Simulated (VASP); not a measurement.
Computed with rev-vdW-DF2, VASP's PBE PAW potentials (set 64) (plane waves; VASP).

The input files of a VASP run:

### POSCAR
```
YN
3.5192210
  0.0000000000   0.7071068529   0.7071068529
  0.7071068529   0.0000000000   0.7071068529
  0.7071068529   0.7071068529   0.0000000000
Y N
1 1
direct
  0.0000000000   0.0000000000   0.0000000000
  0.5000000000   0.5000000000   0.5000000000
```

**KPOINTS**
```
Automatic mesh
0
gamma
 9 9 9
```

INCAR:
```
AGGAC  =  0.0
ALGO  =  Normal
EDIFF  =  1E-7
ENCUT  =  520
GGA  =  MK
ISIF  =  2
ISMEAR  =  0
LASPH  =  .True.
LCHARG  =  .False.
LMAXMIX  =  4
LREAL  =  .False.
LUSE_VDW  =  .True.
LWAVE  =  .False.
NELM  =  100
PARAM1  =  0.1234568
PARAM2  =  0.7114
PREC  =  Accurate
SIGMA  =  0.05
SYSTEM  =  YN
ZAB_VDW  =  -1.8867
```

POTCAR, in this order: Y_sv N (PBE.64 set). Program: vasp_std.

What VASP printed:

### OUTCAR
```
 ion  position               nearest neighbor table
   1  0.000  0.000  0.000-   2 2.49   2 2.49   2 2.49   2 2.49   2 2.49   2 2.49
   2  0.500  0.500  0.500-   1 2.49   1 2.49   1 2.49   1 2.49   1 2.49   1 2.49
  LATTYP: Found a face centered cubic cell.
 ALAT       =     4.9769305722
 Subroutine PRICEL returns:
 Original cell was already a primitive cell.
 Subroutine GETGRP returns: Found 48 space group operations
The static configuration has the point symmetry O_h .
The dynamic configuration has the point symmetry O_h .
 Subroutine INISYM returns: Found 48 space group operations
 Subroutine IBZKPT returns following result:
 Found     35 irreducible k-points:

 Following reciprocal coordinates:
            Coordinates               Weight
  0.000000  0.000000  0.000000      1.000000
  0.111111  0.000000  0.000000      8.000000
  0.222222  0.000000  0.000000      8.000000
  0.333333  0.000000  0.000000      8.000000
  0.444444  0.000000  0.000000      8.000000
  0.111111  0.111111  0.000000      6.000000
  0.222222  0.111111  0.000000     24.000000
  0.333333  0.111111  0.000000     24.000000
  0.444444  0.111111  0.000000     24.000000
 -0.444444  0.111111  0.000000     24.000000
 -0.333333  0.111111  0.000000     24.000000
 -0.222222  0.111111  0.000000     24.000000
 -0.111111  0.111111  0.000000     12.000000
  0.222222  0.222222  0.000000      6.000000
  0.333333  0.222222  0.000000     24.000000
  0.444444  0.222222  0.000000     24.000000
 -0.444444  0.222222  0.000000     24.000000
 -0.333333  0.222222  0.000000     24.000000
 -0.222222  0.222222  0.000000     12.000000
  0.333333  0.333333  0.000000      6.000000
  0.444444  0.333333  0.000000     24.000000
 -0.444444  0.333333  0.000000     24.000000
 -0.333333  0.333333  0.000000     12.000000
  0.444444  0.444444  0.000000      6.000000
...
```

### OSZICAR
```
       N       E                     dE             d eps       ncg     rms          rms(c)
DAV:   1     0.587875640734E+02    0.58788E+02   -0.85259E+03   848   0.132E+03
DAV:   2    -0.153711385494E+02   -0.74159E+02   -0.68165E+02  1136   0.254E+02
DAV:   3    -0.188500790597E+02   -0.34789E+01   -0.34560E+01  1112   0.489E+01
DAV:   4    -0.189630847047E+02   -0.11301E+00   -0.11297E+00  1024   0.844E+00
DAV:   5    -0.189661201312E+02   -0.30354E-02   -0.30352E-02  1112   0.109E+00    0.282E+01
DAV:   6    -0.154266220617E+02    0.35395E+01   -0.19227E+01  1000   0.302E+01    0.301E+01
DAV:   7    -0.152131541278E+02    0.21347E+00   -0.15085E+00  1032   0.920E+00    0.227E+01
DAV:   8    -0.151956519082E+02    0.17502E-01   -0.34565E-01   996   0.544E+00    0.868E+00
DAV:   9    -0.151801888811E+02    0.15463E-01   -0.54693E-02  1032   0.199E+00    0.679E-01
DAV:  10    -0.151803675989E+02   -0.17872E-03   -0.67263E-04  1036   0.255E-01    0.596E-01
DAV:  11    -0.151806200411E+02   -0.25244E-03   -0.80033E-04   992   0.305E-01    0.782E-02
DAV:  12    -0.151806137744E+02    0.62667E-05   -0.10002E-04  1016   0.861E-02    0.121E-01
DAV:  13    -0.151806128820E+02    0.89234E-06   -0.59609E-06  1084   0.221E-02    0.306E-02
DAV:  14    -0.151806127308E+02    0.15118E-06   -0.59129E-07  1060   0.725E-03    0.128E-02
DAV:  15    -0.151806125771E+02    0.15368E-06   -0.29010E-07   940   0.518E-03    0.139E-03
DAV:  16    -0.151806125653E+02    0.11841E-07   -0.64239E-09   452   0.872E-04
   1 F= -.15180613E+02 E0= -.15180613E+02  d E =-.106178E-07
```

File OUTCAR:
```
------------------------ aborting loop because EDIFF is reached ----------------------------------------
  FORCE on cell =-STRESS in cart. coord.  units (eV):
  Direction    XX          YY          ZZ          XY          YZ          ZX
  --------------------------------------------------------------------------------------
  Total       -1.6549332     -1.6549332     -1.6549332      0.0000000      0.0000000     -0.0000000
  in kB      -86.0332433    -86.0332433    -86.0332433      0.0000000      0.0000000     -0.0000000
  external PRESSURE =     -86.0332433 kB  Pullay stress =       0.0000000 kB
  volume of cell :       30.82
      direct lattice vectors                 reciprocal lattice vectors
     0.000000000  2.488465286  2.488465286    -0.200927054  0.200927054  0.200927054
     2.488465286  0.000000000  2.488465286     0.200927054 -0.200927054  0.200927054
     2.488465286  2.488465286  0.000000000     0.200927054  0.200927054 -0.200927054
 POSITION                                       TOTAL-FORCE (eV/Angst)
 -----------------------------------------------------------------------------------
      0.00000      0.00000      0.00000        -0.000000     -0.000000     -0.000000
      2.48847      2.48847      2.48847         0.000000      0.000000      0.000000
 -----------------------------------------------------------------------------------
    total drift:                                0.000000      0.000000      0.000000
  FREE ENERGIE OF THE ION-ELECTRON SYSTEM (eV)
  ---------------------------------------------------
  free  energy   TOTEN  =       -15.1806125653 eV

  energy  without entropy=      -15.1806125547  energy(sigma->0) =      -15.18061256
```
(Selected blocks of OUTCAR.)

The compound is YN in the rock salt structure. This cell is one point of a volume scan, at 1.06 of the reference volume.
